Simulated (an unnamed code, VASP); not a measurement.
**Two plane-wave programs on HfBr**

```xyz
2
Lattice="3.8468 0.0000 0.0000 0.0000 3.8468 0.0000 0.0000 0.0000 3.8468" Properties=species:S:1:pos:R:3 pbc="T T T"
Hf    0.0000    0.0000    0.0000
Br    1.9234    1.9234    1.9234
```

Change from the starting cell: species swapped into the HoPd type (Pm-3m, No. 221).

Alike in both runs: task relaxation of cell and atoms; functional PBE; k mesh 4 × 4 × 4; occupations gaussian, width 0.1 eV; no spin polarisation.

|  | VASP | unnamed code |
| --- | --- | --- |
| version | VASP 6.6.1 | unnamed code |
| potentials or method | VASP PAW PBE potentials, release 64 (Hf_pv, Br) | scalar-relativistic, plane waves, PAW |
| plane-wave cutoff (eV) | 600 | 420 |
| valence electrons in the cell | 17 | 33 |

VASP gave:

| Quantity | Value |
| --- | --- |
| gap on the k mesh at the Fermi level, each at its own relaxed structure (eV) | none |
| relaxed volume (Å³/atom) | 19.80 |
| relaxed cell length with the largest relative difference (Å) | 3.409 |
| energy change over the relaxation (meV/atom) | -415 |

Task: Which values does the unnamed code return?

Result: gap on the k mesh at the Fermi level, each at its own relaxed structure (eV): none; relaxed volume (Å³/atom): 20.03; relaxed cell length with the largest relative difference (Å): 3.422; energy change over the relaxation (meV/atom): -396.

A gap of «none» marks a metal or a gap that the smearing closes. The two sets of potentials don't hold the same shells in valence.

Caveats: the k mesh is coarse (spacing up to 0.41 Å⁻¹), so the values aren't converged; the volume moved by over 15 % (VASP); an odd number of electrons without spin polarisation forces a metal; a magnetic or distorted state may lie lower. The runs have no spin-orbit coupling, so splittings on Hf are missing.

Time and hardware:

|  | VASP | unnamed code |
| --- | --- | --- |
| wall time | not given | 5.7 s |
| run on | 1 core | 1 thread |
| processor | Intel Xeon 6975P-C (Granite Rapids) | Arm Neoverse V2 |
| launch command | `mpirun -np 1 vasp_std > vasp.out` | `dft run input.yaml --threads 1 --pin off --max-ram 2560MiB --backend cpu --events-out ev --progress --plain --runs-dir out` |

Each time is that of a single run on a host shared with other jobs, which can slow it. The unnamed code's time covers its whole relaxation, of 6 steps. The unnamed code was a development build.
